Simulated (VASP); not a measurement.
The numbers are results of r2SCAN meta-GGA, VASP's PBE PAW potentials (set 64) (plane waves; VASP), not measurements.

Gaps are without spin-orbit coupling.

The volume per atom is 33.48 Å³/atom and the band gap (over mesh and band path) is 4.48 eV. The smallest direct gap (over mesh and band path) is 4.48 eV.

Which relaxed crystal gives these values?
A. CdAs, Pbca (61)
B. SnO2, Pa-3 (205)
C. NaI, Fm-3m (225)
D. ZrS2, P-3m1 (164)

C, NaI, Fm-3m (225)
